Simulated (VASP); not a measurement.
Level of theory: HSE06 screened hybrid, VASP's PBE PAW potentials (set 64) (plane waves; VASP).

VASP ran on this input.

KPOINTS:
```
K-points
0
gamma
 1 1 1
0 0 0
```

INCAR:
```
# general
SYSTEM    =  Ga35CN35
PREC      =  Normal
ENCUT     =  400
LREAL     =  Auto
LASPH     =  T
ISYM      =  0
NELECT    =  283.0

# electronic loop
EDIFF     =  1E-5
NELM      =  50
NELMIN    =  4
ALGO      =  Normal
LMAXMIX   =  4

# smearing
ISMEAR    =  0
SIGMA     =  0.05

# functional
GGA       =  PE
LHFCALC   =  T
AEXX      =  0.25
HFSCREEN  =  0.2
PRECFOCK  =  Fast

# spin
ISPIN     =  2
MAGMOM    =  71*0.0423
NUPDOWN   =  3

# ions
ISIF      =  0

# output
LWAVE     =  F
LCHARG    =  F
LORBIT    =  10
```

POSCAR:
```
Ga35CN35
1.0
  4.8683178927  -8.4321738171   0.0000000000
  4.8683178927   8.4321738171   0.0000000000
  0.0000000000   0.0000000000  10.5562839806
Ga N C
35 35 1
Cartesian
  1.6226604009  -0.9309290932   2.6124469565
  1.6323994791   0.9456181213  10.5023584263
  1.6516243638  -0.9525986787   7.9320785631
  1.4495353325   0.8940039818   5.2913592812
  3.1886909303   1.9100997760   2.4997508165
  3.2467050525   3.7409984100  10.5018833608
  3.3019917863   1.8423486288   7.7829740921
  3.1985856896   3.9195730047   5.2894870367
  4.8651281017   4.6856126363   2.6133545172
  4.8767034690   6.5565908393  10.5540785164
  4.8972256070   4.6692046059   7.9320385474
  4.9005130346   6.5409065972   5.2976405922
  3.2329015773  -3.7378005173   2.6555863542
  3.2694836116  -1.8615904422   0.0183133465
  3.2513370374  -3.7476760803   7.9357203850
  3.2754372284  -1.7941544255   5.3150115233
  4.8649646581  -0.8478234440   2.7065948673
  4.8671152312   0.9409511399  10.5168923740
  4.9165682417  -0.9528071128   7.8728185606
  6.4146912936   1.8369026014   2.7074366539
  6.4952818730   3.7261564248   0.0187168795
  6.5298493803   1.8439277785   7.8736606006
  6.4401306985   3.6859338038   5.3157314914
  4.8181268000  -6.5369420429   2.6073754907
  4.8615558542  -4.6789677368  10.5526632829
  4.8796040600  -6.5466599655   7.9301903078
  4.8219444594  -4.6552889329   5.2976325462
  6.4486997135  -3.7121277675   2.6064386110
  6.4856298739  -1.8553856734   0.0071859211
  6.4890246250  -3.7604989924   7.9299783386
  6.5315981784  -1.8300742717   5.3047584295
  8.1170406843  -0.9370407471   2.6354117184
  8.0976319978   0.9356463186   0.0084502198
  8.1489817068  -0.9542638205   7.9452450002
  8.0981534526   0.8850199374   5.3043514721
  1.6447327632  -0.9131456943   4.6084388254
  1.5794749350   0.9485618269   1.9642241468
  1.6365555577  -0.9355422529   9.9132528221
  1.6408925567   0.9321313821   7.2300956245
  3.2154827140   3.7832195438   1.9635266118
  3.2666596240   1.8651712373   9.7987898220
  3.2614981462   3.7372745714   7.2287885781
  4.8620278824   4.6556161013   4.6074843272
  4.8729272526   6.5581293679   1.9861367217
  4.8778616107   4.6757325554   9.9123486078
  4.9035479561   6.5398910253   7.2761734029
  3.2029095752  -3.7202706933   4.6502032640
  3.2742819941  -1.8462054840   2.0385695551
  3.2357719673  -3.7392022001   9.9247709999
  3.2738857243  -1.8698347328   7.2756498440
  4.9727764716  -0.5916123089   4.8050042911
  4.8121663743   0.9724313960   1.9686588734
  4.8756412648  -0.9217215043   9.8644004912
  5.0052204103   0.8600686224   6.8715638058
  6.2458945259   1.6149061069   4.8052023154
  6.4835992114   3.7136723731   2.0388912378
  6.4847140932   1.8645008677   9.8651797761
  6.5037973983   3.7252462694   7.2765376602
  4.8038484881  -6.5213334416   4.6036240842
  4.8469360404  -4.6703059262   1.9823583542
  4.8636477353  -6.5592059490   9.9111138086
  4.8719682587  -4.6842457101   7.2751089970
  6.4295106724  -3.7062909839   4.6032290723
  6.4537141949  -1.8253949836   2.0182515143
  6.4913361724  -3.7401824875   9.9109528833
  6.5400258175  -1.8978775408   7.2711223414
  8.1625838654  -0.9626727494   4.6265296201
  8.0551034053   0.9476349733   2.0194590244
  8.1220151574  -0.9392545596   9.9278530622
  8.1607752678   0.9105339204   7.2707236168
  5.2885581922   0.6965675443   5.4568494284
```

POTCAR, in this order: Ga N C (PBE.64 set). Program: vasp_gam. Read from the step before: WAVECAR.

Output

File OSZICAR:
```
       N       E                     dE             d eps       ncg     rms          rms(c)
DAV:   1    -0.519545930720E+03   -0.51955E+03   -0.21841E+01   736   0.123E+01    0.925E+00
DAV:   2    -0.519720215890E+03   -0.17429E+00   -0.79193E-01   848   0.155E+00    0.634E+00
DAV:   3    -0.519669864617E+03    0.50351E-01   -0.32938E-02   832   0.428E-01    0.369E+00
DAV:   4    -0.519649194883E+03    0.20670E-01   -0.19445E-02   824   0.270E-01    0.208E+00
DAV:   5    -0.519643122211E+03    0.60727E-02   -0.45174E-03   840   0.133E-01    0.115E+00
DAV:   6    -0.519640862143E+03    0.22601E-02   -0.97372E-04   840   0.725E-02    0.642E-01
DAV:   7    -0.519640102000E+03    0.76014E-03   -0.39919E-04   836   0.483E-02    0.356E-01
DAV:   8    -0.519639857083E+03    0.24492E-03   -0.11931E-04   840   0.265E-02    0.197E-01
DAV:   9    -0.519639779606E+03    0.77477E-04   -0.42017E-05   684   0.154E-02    0.109E-01
DAV:  10    -0.519639758295E+03    0.21311E-04   -0.17146E-05   488   0.997E-03    0.592E-02
DAV:  11    -0.519639753952E+03    0.43437E-05   -0.65983E-06   440   0.525E-03
   1 F= -.51963975E+03 E0= -.51963975E+03  d E =-.650881E-13  mag=     3.0000
```

OUTCAR:
```
------------------------ aborting loop because EDIFF is reached ----------------------------------------
  volume of cell :      866.68
      direct lattice vectors                 reciprocal lattice vectors
     4.868317893 -8.432173817  0.000000000     0.102704879 -0.059296690  0.000000000
     4.868317893  8.432173817  0.000000000     0.102704879  0.059296690  0.000000000
     0.000000000  0.000000000 10.556283981     0.000000000  0.000000000  0.094730305
  FREE ENERGIE OF THE ION-ELECTRON SYSTEM (eV)
  ---------------------------------------------------
  free  energy   TOTEN  =      -519.6397539516 eV

  energy  without entropy=     -519.6397539516  energy(sigma->0) =     -519.63975395

  exchange ACFDT corr.  =         0.00000000  see jH, gK, PRB 81, 115126

 total charge

# of ion       s       p       d       tot
------------------------------------------
    1        1.012   1.385   0.382   2.779
    2        1.011   1.368   0.375   2.753
    3        1.013   1.377   0.377   2.767
    4        1.063   1.277   0.314   2.654
    5        1.051   1.278   0.317   2.646
    6        1.011   1.368   0.375   2.754
    7        1.014   1.259   0.331   2.604
    8        1.062   1.276   0.314   2.652
    9        1.013   1.385   0.382   2.781
   10        1.013   1.387   0.381   2.781
   11        1.013   1.378   0.377   2.769
   12        1.016   1.371   0.367   2.754
   13        1.009   1.373   0.376   2.758
   14        1.008   1.348   0.364   2.721
   15        1.012   1.371   0.373   2.756
   16        1.003   1.262   0.333   2.597
   17        1.006   1.307   0.348   2.660
   18        1.015   1.388   0.382   2.785
   19        1.015   1.344   0.359   2.718
   20        1.006   1.307   0.348   2.660
   21        1.008   1.349   0.365   2.722
   22        1.015   1.343   0.359   2.717
   23        1.003   1.262   0.333   2.598
   24        1.012   1.385   0.382   2.780
   25        1.012   1.387   0.381   2.781
   26        1.015   1.382   0.378   2.774
   27        1.013   1.381   0.380   2.774
   28        1.012   1.385   0.382   2.780
   29        1.010   1.360   0.369   2.739
   30        1.014   1.381   0.378   2.774
   31        1.025   1.357   0.366   2.748
   32        1.013   1.381   0.379   2.774
   33        1.010   1.360   0.369   2.739
   34        1.013   1.385   0.380   2.777
   35        1.025   1.357   0.365   2.747
   36        1.241   2.429   0.000   3.670
   37        1.236   2.435   0.000   3.672
   38        1.233   2.448   0.000   3.681
   39        1.238   2.434   0.000   3.672
   40        1.236   2.436   0.000   3.672
   41        1.239   2.421   0.000   3.660
   42        1.238   2.433   0.000   3.671
   43        1.241   2.429   0.000   3.671
   44        1.232   2.450   0.000   3.683
   45        1.233   2.448   0.000   3.681
   46        1.233   2.447   0.000   3.680
   47        1.242   2.407   0.000   3.650
   48        1.237   2.430   0.000   3.667
   49        1.233   2.444   0.000   3.677
   50        1.235   2.451   0.000   3.686
   51        1.232   2.438   0.000   3.670
   52        1.235   2.450   0.000   3.686
   53        1.235   2.439   0.000   3.674
   54        1.229   2.460   0.000   3.689
   55        1.232   2.438   0.000   3.670
   56        1.237   2.430   0.000   3.668
   57        1.235   2.439   0.000   3.674
   58        1.235   2.451   0.000   3.686
   59        1.241   2.429   0.000   3.671
   60        1.233   2.454   0.000   3.687
   61        1.233   2.447   0.000   3.680
   62        1.233   2.452   0.000   3.685
   63        1.241   2.429   0.000   3.670
   64        1.235   2.438   0.000   3.673
   65        1.233   2.447   0.000   3.680
   66        1.234   2.454   0.000   3.688
   67        1.236   2.451   0.000   3.687
   68        1.235   2.438   0.000   3.673
   69        1.233   2.450   0.000   3.684
   70        1.234   2.454   0.000   3.688
   71        0.799   1.564   0.000   2.363
--------------------------------------------------
tot         79.611 134.258  12.744 226.612

 magnetization (x)

# of ion       s       p       d       tot
------------------------------------------
    1        0.007  -0.001  -0.000   0.006
    2        0.007   0.005   0.003   0.015
    3        0.008   0.001   0.000   0.009
    4        0.022   0.088   0.010   0.120
    5        0.019   0.089   0.012   0.120
    6        0.007   0.005   0.003   0.015
    7        0.040   0.023   0.002   0.066
    8        0.022   0.089   0.010   0.121
    9        0.007  -0.001  -0.000   0.006
   10        0.008  -0.000  -0.000   0.008
   11        0.008   0.001   0.000   0.009
   12        0.013   0.007   0.001   0.021
   13        0.007  -0.000  -0.000   0.006
   14        0.010   0.002  -0.000   0.012
...
```
(Selected blocks of OUTCAR.)

**OUTCAR**
```
 val. band max:        4.4773925219   @ k =   0.0000   0.0000   0.0000

 cond. band min:       3.3593811361   @ k =   0.0000   0.0000   0.0000


 Fermi energy:         4.7443196212

 spin component 1

 k-point     1 :       0.0000    0.0000    0.0000
  band No.  band energies     occupation
      1     -17.2823      1.00000
      2     -15.1551      1.00000
      3     -14.4805      1.00000
      4     -14.3587      1.00000
      5     -14.2582      1.00000
      6     -14.1067      1.00000
      7     -14.0049      1.00000
      8     -13.9328      1.00000
      9     -13.8760      1.00000
     10     -13.7871      1.00000
     11     -13.6426      1.00000
     12     -13.5629      1.00000
     13     -13.3942      1.00000
     14     -13.3728      1.00000
     15     -13.3551      1.00000
     16     -13.3286      1.00000
     17     -13.2229      1.00000
     18     -13.2069      1.00000
     19     -13.1958      1.00000
     20     -13.1791      1.00000
     21     -13.1420      1.00000
     22     -13.0415      1.00000
     23     -12.9351      1.00000
     24     -12.8305      1.00000
     25     -12.6193      1.00000
     26     -12.5346      1.00000
     27     -12.5069      1.00000
     28     -12.4821      1.00000
     29     -12.4461      1.00000
     30     -12.4402      1.00000
     31     -12.3992      1.00000
     32     -12.3858      1.00000
     33     -12.3816      1.00000
     34     -12.3597      1.00000
     35     -12.2819      1.00000
     36      -7.5117      1.00000
     37      -5.5940      1.00000
     38      -5.3432      1.00000
     39      -5.0447      1.00000
     40      -5.0042      1.00000
     41      -4.7502      1.00000
     42      -4.5789      1.00000
     43      -4.5704      1.00000
     44      -4.5325      1.00000
     45      -4.4248      1.00000
     46      -4.4191      1.00000
     47      -4.3818      1.00000
     48      -4.2783      1.00000
     49      -4.2684      1.00000
...
```

The total moment is held at 3 μB (NUPDOWN = 3), a forced high-spin state. Its lowest empty spin-down level (3.36 eV) lies below its highest filled spin-up level (4.48 eV), so a state of lower spin may well be lower in energy, and this energy shouldn't be taken as the defect's ground state. The cell is charged, with a uniform compensating background. The supercell is sampled at Γ alone, which is coarse: total energies, pressure and levels can be off, energies of defects by several tenths of an eV.

The cell is a supercell with a defect, built from GaN (wurtzite): C_Ga-vac_N, charge +1. The cell's shape comes from a PBE relaxation.
